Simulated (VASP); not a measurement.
OSZICAR of a VASP run on HgS (zinc blende):

OSZICAR:
```
       N       E                     dE             d eps       ncg     rms          rms(c)
DAV:   1     0.109174210609E+03    0.10917E+03   -0.84570E+03  1238   0.117E+03
DAV:   2    -0.948696089419E+00   -0.11012E+03   -0.10411E+03  1372   0.279E+02
DAV:   3    -0.565122277534E+01   -0.47025E+01   -0.46772E+01  1457   0.600E+01
DAV:   4    -0.568936381119E+01   -0.38141E-01   -0.38131E-01  1397   0.553E+00
DAV:   5    -0.568990860873E+01   -0.54480E-03   -0.54479E-03  1427   0.663E-01    0.104E+01
DAV:   6    -0.529263272728E+01    0.39728E+00   -0.86463E-01  1813   0.149E+01    0.790E+00
DAV:   7    -0.528201406489E+01    0.10619E-01   -0.16182E-01  1257   0.344E+00    0.345E+00
DAV:   8    -0.527851771130E+01    0.34964E-02   -0.20207E-02  1352   0.209E+00    0.242E-01
DAV:   9    -0.527812807319E+01    0.38964E-03   -0.23882E-03  1422   0.838E-01    0.653E-02
DAV:  10    -0.527814724929E+01   -0.19176E-04   -0.19637E-04  1312   0.144E-01    0.641E-02
DAV:  11    -0.527814940049E+01   -0.21512E-05   -0.71222E-06  1487   0.223E-02    0.547E-02
DAV:  12    -0.527815579774E+01   -0.63972E-05   -0.16301E-05  1262   0.547E-02    0.255E-02
DAV:  13    -0.527815503634E+01    0.76140E-06   -0.50926E-06  1407   0.170E-02    0.117E-02
DAV:  14    -0.527815504329E+01   -0.69440E-08   -0.28939E-07  1282   0.557E-03
   1 F= -.52781550E+01 E0= -.52782221E+01  d E =0.201114E-03
```

Which electronic solver shows in the log?

It is blocked Davidson (ALGO = Normal, or the opening steps of other solvers). The INCAR had ALGO = Normal.

Can the final energy be trusted as converged?

The run converged. It stopped with EDIFF = 1E-7, NELM = 100 (PBEsol GGA, plane waves, VASP's PBE PAW potentials (set 64)).

The compound is HgS in the zinc blende structure, metacinnabar; cinnabar is the stable form. It was relaxed first.
